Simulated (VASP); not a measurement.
VASP runs on Gd (hcp) share one base input (PBE GGA, plane waves, VASP's PBE PAW potentials (set 64)) and change the settings named in each case.

**INCAR**
```
SYSTEM = Gd
PREC = Accurate; ENCUT = 400; LREAL = F
LASPH = T
EDIFF = 1E-6; NELM = 100; ALGO = Normal
LMAXMIX = 6
ISMEAR = 1; SIGMA = 0.1
GGA = PE
ISIF = 2
LWAVE = F; LCHARG = F
```

KPOINTS:
```
Regular mesh
0
Gamma
10 10 6
```

POSCAR:
```
Gd
5.89560
  0.3140138408  -0.5438878146   0.0000000000
  0.3140138408   0.5438878146   0.0000000000
  0.0000000000   0.0000000000   1.0000000000
Gd
2
direct
  0.3333330000   0.6666670000   0.2500000000
  0.6666670000   0.3333330000   0.7500000000
```

POTCAR, in this order: Gd_3 (PBE.64 set). Program: vasp_std.

| change | E(σ→0) (eV/atom) | pressure (GPa) | −TS (eV) | irreducible k-points |
|---|---|---|---|---|
| base run | -4.5669 | -2.14 | 0.0011 | 56 |
| KPOINTS 4×4×2 Monkhorst-Pack mesh | -4.5824 | -2.19 | -0.0027 | 6 |
| KPOINTS 5×5×3 Monkhorst-Pack mesh | -4.5428 | -2.07 | -0.0047 | 10 |
| KPOINTS 7×7×4 Monkhorst-Pack mesh | -4.5695 | -2.39 | 0.0035 | 16 |
| KPOINTS 10×10×6 Monkhorst-Pack mesh | … | … | -0.0010 | 90 |

Some entries are withheld; supply them.

- KPOINTS 10×10×6 Monkhorst-Pack mesh, E(σ→0) (eV/atom): -4.5639
- KPOINTS 10×10×6 Monkhorst-Pack mesh, pressure (GPa): -2.24

The 4f electrons are frozen in the core of the lanthanide potential, so the 4f levels and their magnetism are missing. The runs are not spin-polarised, whereas real Gd is a ferromagnetic metal.

Left out are runs that ran out of time, are held back, or changed the cell or the kind of run, fixed moments of cells without a moment, rows past the twelfth, gaps on odd meshes, pressures of charged cells and columns that move by less than the noise.

The crystal is elemental Gd in the hcp structure. The cell was not relaxed at this level.
